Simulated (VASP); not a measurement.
VASP runs on KZnF$_{3}$ share one base input (PBEsol GGA, plane waves, VASP's PBE PAW potentials (set 64)) and change the settings named in each case.

KPOINTS:
```
Automatic
0
Gamma
3 2 1
```

### INCAR
```
! general
SYSTEM  = KZnF3
PREC    = Accurate
ENCUT   = 400
LREAL   = Auto
LASPH   = .True.

! electronic loop
EDIFF   = 1E-6
NELM    = 100
ALGO    = Normal
LMAXMIX = 4

! smearing
ISMEAR  = 1
SIGMA   = 0.2

! functional
GGA     = PS

! ions
ISIF    = 2

! output
LWAVE   = .False.
LCHARG  = .False.
```

**POSCAR**
```
KZnF3
42.30980
  0.0956615252   0.0000000000   0.0000000000
  0.0000000000   0.1352858203   0.0000000000
  0.0000000000   0.0000000000   0.5000000000
K Zn F
3 3 9
Cart
  0.0001515279   0.0637020342   0.1986755000
  0.0001105847   0.1308878136   0.2668075000
  0.0000339598   0.0626787323   0.3357405000
  0.0478323889   0.1308462808   0.1988860000
  0.0479129359   0.0637098808   0.2670735000
  0.0481615602   0.1307538806   0.3349280000
  0.0470746539   0.0290192143   0.1653760000
  0.0478431986   0.0960331807   0.1659350000
 -0.0003016208   0.1307262823   0.1980040000
  0.0471750985   0.0970081856   0.2337870000
  0.0479808555   0.0289385840   0.2328570000
  0.0004461654   0.0629231937   0.2663005000
  0.0473892847   0.0286064573   0.3006375000
  0.0482750147   0.0962933353   0.3008700000
  0.0003913513   0.1311002123   0.3348640000
```

POTCAR, in this order: K_sv Zn F (PBE.64 set). Program: vasp_std.

| change | E(σ→0) (eV/atom) | largest force (eV/Å) | −TS (eV) |
|---|---|---|---|
| base run | -3.8894 | 2.512 | 0.0213 |
| EDIFF = 1E-09, ENCUT = 560, KPOINTS 5×3×1 Γ-centred mesh | -3.8799 | 2.449 | 0.0437 |
| EDIFF = 1E-04, ENCUT = 320, ISMEAR = -1, SIGMA = 0.272, KPOINTS 6×6×1 Γ-centred mesh | -3.9350 | (withheld) | (withheld) |
| ENCUT = 240, KPOINTS 3×3×1 Γ-centred mesh | -4.0224 | 2.698 | 0.0337 |
| EDIFF = 1E-04, ENCUT = 240, KPOINTS 6×6×1 Γ-centred mesh | -4.0108 | 2.620 | 0.0205 |
| ENCUT = 320, KPOINTS 2×2×1 Γ-centred mesh | -3.9400 | 2.521 | 0.0004 |
| ENCUT = 200, KPOINTS 8×8×1 Γ-centred mesh | -3.4741 | 3.000 | 0.0239 |

Task: Fill in the missing entries.

Result: 
- EDIFF = 1E-04, ENCUT = 320, ISMEAR = -1, SIGMA = 0.272, KPOINTS 6×6×1 Γ-centred mesh, largest force (eV/Å): 2.239
- EDIFF = 1E-04, ENCUT = 320, ISMEAR = -1, SIGMA = 0.272, KPOINTS 6×6×1 Γ-centred mesh, −TS (eV): -0.8990

Energies of different potentials or functionals have different zeros.  The cell holds a wide vacuum, so values per volume refer to the whole cell.

Left out are runs that ran out of time, are held back, or changed the cell or the kind of run, fixed moments of cells without a moment, rows past the twelfth, gaps on odd meshes, pressures of charged cells and columns that move by less than the noise.

The cell is a thin, unrelaxed cut of perovskite KZnF$_{3}$ with vacuum. It is polar: one face ends in F alone, the other in K, Zn and F, and no dipole correction was set. The forces and −TS (per cell) belong to this cut, not to the bulk insulator.
